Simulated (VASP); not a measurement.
# From one sheet to two: GeS monolayer, part 7 of 7

What are the lattice, gap and band positions of GeS monolayer, and what does a second sheet change?

VASP 6.6.1, plane waves and PAW; the level of theory is named at each step.

So far. Step 15 (A rigid stacking): Energy at zero smearing: -25.72067 eV. Step 16 (Relaxing the bilayer): The run ended after 36 ionic steps, 0.076 eV below its first step, once the forces on the free atoms met EDIFFG = -0.004.

## Step 17: Levels and bands of the bilayer

Level of this step: optB86b-vdW; plane waves and PAW (Ge, S) (VASP).

The same static run as for one sheet shows what the neighbour does to the levels.

INCAR

```
SYSTEM = GeS
PREC = Normal
ENCUT = 350
EDIFF = 1E-06
NELM = 120
ISMEAR = 0
SIGMA = 0.03
LREAL = .FALSE.
ALGO = Fast
GGA = MK
AGGAC = 0
LUSE_VDW = .TRUE.
PARAM1 = 0.1234
PARAM2 = 1
LASPH = .TRUE.
NBANDS = 28
LORBIT = 11
LWAVE = .FALSE.
LCHARG = .FALSE.
KPAR = 4
IDIPOL = 3
LDIPOL = .TRUE.
DIPOL = 0.5 0.5 0.5
LVHAR = .TRUE.
LVACPOTAV = .TRUE.
NEDOS = 1500
```

POSCAR

```
GeS
1.0
    4.2098792637      0.0000000000      0.0000000000
    0.0000000000      3.7312566878      0.0000000000
    0.0000000000      0.0000000000     25.2399176664
Ge S
4 4
Direct
    0.1136970865      0.0000000000      0.4483492977
    0.6110175820      0.5000000000      0.3440687636
    0.3889824180      0.0000000000      0.6559312364
    0.8863029135      0.5000000000      0.5516507023
    0.5038529074      0.5000000000      0.4387504724
    0.0025902365      0.0000000000      0.3530143472
    0.9974097635      0.5000000000      0.6469856528
    0.4961470926      0.0000000000      0.5612495276
```

KPOINTS

```
Automatic mesh
0
Gamma
7 8 1
0 0 0
```

KPOINTS_OPT

```
Line mode
14
Line-mode
Reciprocal
  0.00000000   0.00000000   0.00000000 GAMMA
 -0.50000000   0.00000000   0.00000000 X

 -0.50000000   0.00000000   0.00000000 X
 -0.50000000  -0.50000000   0.00000000 S

 -0.50000000  -0.50000000   0.00000000 S
  0.00000000  -0.50000000   0.00000000 Y

  0.00000000  -0.50000000   0.00000000 Y
  0.00000000   0.00000000   0.00000000 GAMMA

  0.00000000   0.00000000   0.00000000 GAMMA
 -0.50000000  -0.50000000   0.00000000 S
```

The projector-augmented-wave data sets are Ge and S (PBE family, release 64).

Launch:

```console
$ mpirun -np 4 vasp_std
```

Log:

```text
[... set-up lines as in an earlier step ...]
 entering main loop
       N       E                     dE             d eps       ncg     rms          rms(c)
DAV:   1     0.245579131737E+03    0.24558E+03   -0.11364E+04  1120   0.793E+02
DAV:   2     0.874628770336E+01   -0.23683E+03   -0.22995E+03  1584   0.173E+02
DAV:   3    -0.252786831061E+02   -0.34025E+02   -0.33600E+02  1296   0.711E+01
DAV:   4    -0.268170919263E+02   -0.15384E+01   -0.15310E+01  1636   0.169E+01
DAV:   5    -0.268536195767E+02   -0.36528E-01   -0.36496E-01  1468   0.265E+00    0.120E+01
RMM:   6    -0.259304842491E+02    0.92314E+00   -0.19587E+00  1141   0.460E+00    0.772E+00
RMM:   7    -0.259829244638E+02   -0.52440E-01   -0.13565E+00  1242   0.381E+00    0.199E+00
RMM:   8    -0.259238607536E+02    0.59064E-01   -0.25632E-01  1205   0.203E+00    0.345E-01
RMM:   9    -0.259218777027E+02    0.19831E-02   -0.19498E-02  1415   0.681E-01    0.124E-01
RMM:  10    -0.259209230716E+02    0.95463E-03   -0.88975E-03  1578   0.334E-01    0.559E-02
RMM:  11    -0.259199316405E+02    0.99143E-03   -0.15991E-03  1451   0.153E-01    0.441E-02
RMM:  12    -0.259192712792E+02    0.66036E-03   -0.86477E-04  1533   0.987E-02    0.164E-02
RMM:  13    -0.259189903189E+02    0.28096E-03   -0.19592E-04  1498   0.555E-02    0.171E-02
RMM:  14    -0.259188820881E+02    0.10823E-03   -0.11437E-04  1436   0.499E-02    0.818E-03
RMM:  15    -0.259189218735E+02   -0.39785E-04   -0.52408E-05  1400   0.290E-02    0.222E-03
RMM:  16    -0.259189711036E+02   -0.49230E-04   -0.46875E-05  1288   0.179E-02    0.200E-03
RMM:  17    -0.259189945012E+02   -0.23398E-04   -0.22578E-05  1261   0.126E-02    0.113E-03
RMM:  18    -0.259190056703E+02   -0.11169E-04   -0.72068E-06  1198   0.719E-03    0.121E-03
RMM:  19    -0.259190342934E+02   -0.28623E-04   -0.54059E-06  1189   0.646E-03    0.579E-04
RMM:  20    -0.259190498420E+02   -0.15549E-04   -0.35089E-06  1062   0.439E-03    0.293E-04
RMM:  21    -0.259190580447E+02   -0.82027E-05   -0.22096E-06   991   0.349E-03    0.128E-04
RMM:  22    -0.259190615169E+02   -0.34722E-05   -0.68959E-07   967   0.267E-03    0.102E-04
RMM:  23    -0.259190635245E+02   -0.20075E-05   -0.48862E-07   857   0.224E-03    0.636E-05
RMM:  24    -0.259190642296E+02   -0.70509E-06   -0.24314E-07   766   0.158E-03
 [... a notice as in an earlier step ...]

   1 F= -.25919064E+02 E0= -.25919064E+02  d E =-.708397E-11
 Start KPOINTS_OPT (optional k-point list driver)
k-point batch [1-20\70]
       N       E                     dE             ncg
DAV:   1    -0.142198040846E+03   -0.92478E+04     1120
DAV:   2    -0.451807997344E+04   -0.43759E+04     1728
DAV:   3    -0.517553958685E+04   -0.65746E+03     1320
DAV:   4    -0.520505350327E+04   -0.29514E+02     1704
DAV:   5    -0.520567384169E+04   -0.62034E+00     1512
DAV:   6    -0.520569728816E+04   -0.23446E-01     1756
DAV:   7    -0.520569798054E+04   -0.69238E-03     1516
DAV:   8    -0.520569802378E+04   -0.43241E-04     1560
DAV:   9    -0.520569802534E+04   -0.15616E-05     1184
DAV:  10    -0.520569802550E+04   -0.15602E-06     1048
[...]
k-point batch [61-70\70]
       N       E                     dE             ncg
DAV:   1     0.498630079793E+03   -0.82226E+04      560
DAV:   2    -0.179263826972E+04   -0.22913E+04      756
DAV:   3    -0.210650446918E+04   -0.31387E+03      688
DAV:   4    -0.211862167304E+04   -0.12117E+02      792
DAV:   5    -0.211892641515E+04   -0.30474E+00      744
DAV:   6    -0.211894179603E+04   -0.15381E-01      848
DAV:   7    -0.211894212240E+04   -0.32637E-03      736
DAV:   8    -0.211894214148E+04   -0.19081E-04      704
DAV:   9    -0.211894214222E+04   -0.74375E-06      576
```

Elapsed: 90 s, on 4 MPI ranks of AMD EPYC 9R45, shared host; peak memory 1.9 GiB.

From OUTCAR (step 17):

```text
   NELECT =      40.0000    total number of electrons

 E-fermi :  -1.0913

 k-point     1 :       0.0000    0.0000    0.0000
  band No.  band energies     occupation
    ...
     16      -3.0692      2.00000
     17      -2.8343      2.00000
     18      -2.8147      2.00000
     19      -1.6113      2.00000
     20      -1.3150      2.00000
     21       0.1419      0.00000
     22       1.3906      0.00000
     23       1.7174      0.00000
     24       1.7568      0.00000
     25       2.2968      0.00000
    ...

Total vdW correction in eV:      6.2040460

  Total        0.0409642     -0.1659691     -0.0383414      0.0000000      0.0000000      0.0339572
  in kB        0.1655398     -0.6706951     -0.1549408      0.0000000      0.0000000      0.1372237
  external PRESSURE =      -0.2200320 kB  Pullay stress =       0.0000000 kB

 POSITION                                       TOTAL-FORCE (eV/Angst)
 -----------------------------------------------------------------------------------
      0.47865      0.00000     11.31630        -0.002454      0.000000      0.000628
      2.57231      1.86563      8.68427         0.000108      0.000000      0.000679
      1.63757      0.00000     16.55565        -0.000108      0.000000     -0.000679
      3.73123      1.86563     13.92362         0.002454      0.000000     -0.000628
      2.12116      1.86563     11.07403         0.000336      0.000000     -0.002263
      0.01090      0.00000      8.91005        -0.002713      0.000000     -0.000875
      4.19897      1.86563     16.32986         0.002713      0.000000      0.000875
      2.08872      0.00000     14.16589        -0.000336      0.000000      0.002263
 -----------------------------------------------------------------------------------
    total drift:                               -0.000000     -0.000000      0.000000

  FREE ENERGIE OF THE ION-ELECTRON SYSTEM (eV)
  ---------------------------------------------------
  free  energy   TOTEN  =       -25.9190642296 eV

  energy  without entropy=      -25.9190642296  energy(sigma->0) =      -25.91906423

Total vdW correction in eV:      6.2040466

 vacuum level on the upper side and lower side of the slab         3.775         3.775

[... 11 parts as in an earlier step ...]

[... 7 further parts left out ...]
```

This step gave:

| Item | Value |
| --- | --- |
| electronic cycles | 24 |
| Fermi energy | -1.091 eV |
| least gap on mesh and path | 1.349 eV |
| least direct gap on mesh and path | 1.457 eV |
| vacuum levels | 3.775, 3.775 eV |
| ionisation potentials of the upper and lower face | 4.982, 4.982 eV |
| electron affinities of the upper and lower face | 3.633, 3.633 eV |

The electronic bands at the labelled points (eV, zero at the valence-band top; v1 is the highest filled band, c1 the lowest empty one):

| point | v4 | v3 | v2 | v1 | c1 | c2 | c3 | c4 |
| --- | --- | --- | --- | --- | --- | --- | --- | --- |
| Γ | -1.63 | -1.61 | -0.40 | -0.11 | 1.35 | 2.60 | 2.92 | 2.96 |
| 0.46 of the way | -1.07 | -0.90 | -0.50 | -0.44 | 1.70 | 2.37 | 2.59 | 3.01 |
| X | -0.64 | -0.48 | -0.38 | -0.14 | 1.72 | 2.10 | 2.21 | 2.49 |
| 0.54 of the way | -1.70 | -1.41 | -1.13 | -0.93 | 2.57 | 2.86 | 3.57 | 3.87 |
| S | -1.75 | -1.75 | -1.34 | -1.34 | 3.33 | 3.33 | 3.38 | 3.38 |
| 0.46 of the way | -1.75 | -1.75 | -1.12 | -1.12 | 2.49 | 2.49 | 3.43 | 3.43 |
| Y | -1.16 | -1.16 | -0.96 | -0.96 | 1.76 | 1.76 | 1.94 | 1.94 |
| 0.46 of the way | -1.39 | -0.95 | -0.54 | -0.47 | 1.80 | 1.84 | 2.35 | 2.84 |
| Γ | -1.63 | -1.61 | -0.40 | -0.11 | 1.35 | 2.60 | 2.92 | 2.96 |
| 0.46 of the way | -1.28 | -1.05 | -0.64 | -0.40 | 1.90 | 2.32 | 2.75 | 2.79 |
| S | -1.75 | -1.75 | -1.34 | -1.34 | 3.33 | 3.33 | 3.38 | 3.38 |

Of the projections kept (Ge, S), the largest for each band there; the rest of the weight can lie on other orbitals:

| point | v4 | v3 | v2 | v1 | c1 | c2 | c3 | c4 |
| --- | --- | --- | --- | --- | --- | --- | --- | --- |
| Γ | S 0.66 | S 0.82 | S 0.73 | S 0.72 | Ge 0.88 | Ge 0.71 | Ge 0.70 | Ge 0.74 |
| X | S 0.61 | Ge 0.50 | S 0.60 | S 0.52 | Ge 0.68 | Ge 0.67 | Ge 0.64 | Ge 0.61 |
| S | S 0.58 | S 0.58 | S 0.66 | S 0.66 | Ge 0.77 | Ge 0.77 | Ge 0.62 | Ge 0.62 |
| Y | Ge 0.57 | Ge 0.57 | Ge 0.58 | Ge 0.58 | Ge 0.64 | Ge 0.64 | Ge 0.61 | Ge 0.61 |
| Γ | S 0.66 | S 0.82 | S 0.73 | S 0.72 | Ge 0.88 | Ge 0.71 | Ge 0.70 | Ge 0.74 |
| S | S 0.58 | S 0.58 | S 0.66 | S 0.66 | Ge 0.77 | Ge 0.77 | Ge 0.62 | Ge 0.62 |

Zero at the Fermi level. Planar average of the electrostatic potential against height:

height (Å), planar average of the electrostatic potential (eV) and a bar from the least value:
```
      0.0        4.9 ##############################
      0.5        4.9 ##############################
      1.0        4.9 ##############################
      1.5        4.9 ##############################
      2.0        4.9 ##############################
      2.5        4.9 ##############################
      3.0        4.9 ##############################
      3.5        4.9 ##############################
      4.0        4.9 ##############################
      4.5        4.9 ##############################
      5.0        4.9 ##############################
      5.5        4.9 ##############################
      6.0        4.8 ##############################
      6.5        4.8 ##############################
      7.0        4.5 #############################
      7.5        3.6 ############################
      8.0       -0.8 ####################
      8.5       -8.8 ######
      9.0      -12.2 
      9.5       -3.2 ################
     10.0        1.8 #########################
     10.5       -3.4 ################
     11.0      -12.3 
     11.5       -8.7 ######
     12.0       -0.9 ####################
     12.5        2.9 ###########################
     13.0        1.8 #########################
     13.5       -4.9 #############
     14.0      -11.7 #
     14.5       -9.0 ######
     15.0        0.9 #######################
     15.5        0.8 #######################
     16.0       -9.2 #####
     16.5      -11.6 #
     17.0       -4.6 #############
     17.5        2.3 #########################
     18.0        4.2 #############################
     18.5        4.7 ##############################
     19.0        4.8 ##############################
     19.5        4.9 ##############################
     20.0        4.9 ##############################
     20.5        4.9 ##############################
     21.0        4.9 ##############################
     21.5        4.9 ##############################
     22.0        4.9 ##############################
     22.5        4.9 ##############################
     23.0        4.9 ##############################
     23.5        4.9 ##############################
     24.0        4.9 ##############################
     24.5        4.9 ##############################
     25.0        4.9 ##############################
```

Density of states in the PAW spheres, an atom over height of the layer and energy from the Fermi level.

Ten even steps from '_' (0.000 states/eV) to '@' (0.946 states/eV), each cell a mean:
```
________________
________________
::----::::----::
--++==----==++--
--====----====--
::==--::::--==::
::****::::****::
::****....****::
::****::::****::
..==--....--==..
::**++::::++**::
::==++::::++==::
..::--....--::..
..::::....::::..
____..____..____
________________
________________
________________
..__........__..
..____....____..
--....====....--
@@::::++++::::@@
```
Columns: height of the layer (Å) from 8.7 to 16.6 (not evenly spaced); rows upwards: energy from the Fermi level (eV) from -7.9 to 0.5.

The map of layer states is cut here 0.5 eV above the Fermi level, so it leaves out the states above that.

The vacuum level lies 4.98 eV above the highest filled level at the upper face; both faces agree, as the slab has next to no dipole.

The program found no field-free point at its default tolerance, but its printed level agrees with the flat part of the planar average.

## Step 18: Putting the energies together

This step: monolayer and bilayer, optB86b-vdW; plane waves and PAW (VASP 6.6.1).

Derived from the runs above.

This step gave:

```
polarisability per area of the slab or monolayer : 0.3920 Å
gap with spin orbit                              : 1.507 eV
binding energy                                   : -38.28 meV/Å²
interlayer gap                                   : 2.607 Å
bilayer gap                                      : 1.349 eV
bilayer level below vacuum                       : 4.982 eV
lattice a                                        : 4.210 Å
lattice b                                        : 3.731 Å
thickness                                        : 2.570 Å
monolayer gap                                    : 1.510 eV
ionisation potential at the upper face           : 4.934 eV
```

VASP counts both for electrons: a positive EFIELD is a field along -c, and a positive dipole, in electrons times A, points along -c. Field, by row:

| EFIELD (eV/Å) | dipole along z of the monolayer (e Å) | energy change of the monolayer (eV) |
| --- | --- | --- |
| -0.1 | -0.04276 | -0.00214 |
| 0 | 0 | 0 |
| 0.1 | 0.04276 | -0.00214 |

Rigid sheets, 3.1 Å apart. Stackings, by row:

| stacking | energy above the lowest (meV/Å²) |
| --- | --- |
| turned by 180 degrees, shift 0.50 0.00 | 0 |
| same orientation, shift 0.00 0.50 | 0.791 |
| same orientation, shift 0.50 0.00 | 2.328 |
| turned by 180 degrees, shift 0.00 0.50 | 2.682 |
| same orientation, shift 0.00 0.00 | 6.844 |
| turned by 180 degrees, shift 0.50 0.50 | 7.798 |
| turned by 180 degrees, shift 0.00 0.00 | 10.75 |
| same orientation, shift 0.50 0.50 | 12.56 |

The polarisability is the slope of the dipole against the field, as a volume for each unit of area.

## Step 19: Results

```json
{"lattice a": "4.21 Å", "monolayer gap": "1.51 eV", "gap with spin orbit": "1.51 eV", "binding energy": "-38.3 meV/Å²", "interlayer gap": "2.61 Å", "bilayer gap": "1.35 eV", "polarisability per area of the slab or monolayer": "0.392 Å"}
```

What this shows: The monolayer relaxes to a = 4.210 Å and b = 3.731 Å and has a gap of 1.51 eV. The ionisation potential is 4.93 eV at both faces. Of 8 rigid stackings the lowest has the upper sheet turned by 180 degrees and shifted by (0.50, 0.00) in cell vectors, and the highest lies 12.6 meV/Å² above it. Relaxed, the sheets lie 2.61 Å apart and bind by 38.3 meV/Å². The next stacking lies close, and only the lowest was relaxed, so the order could change. The second sheet narrows the gap, to 1.35 eV. All runs are without spin polarisation. The bilayer keeps the monolayer's lattice, and only high-symmetry stackings were tried. Semilocal gaps are too small. Levels against the vacuum, binding and the bilayer's gap are without spin-orbit coupling.

[Lines on the potential files, build, host, timing and source positions are cut from VASP's logs without a mark.]

[Logs are printed without paths, hosts, clocks, repeated set-up lines and the standing remarks that a program may print on its own settings, such as how far it seeks lower states.]

[Hosts, paths, dates, database ids (printed as entryN), source tags and the programs' standing remarks are cut or masked in the printed files.]

[Runs that stopped without an error message from VASP are left out.]

[In band tables of VASP the shares of atoms and orbitals are scaled to a sum of 1 inside the atoms' spheres.]
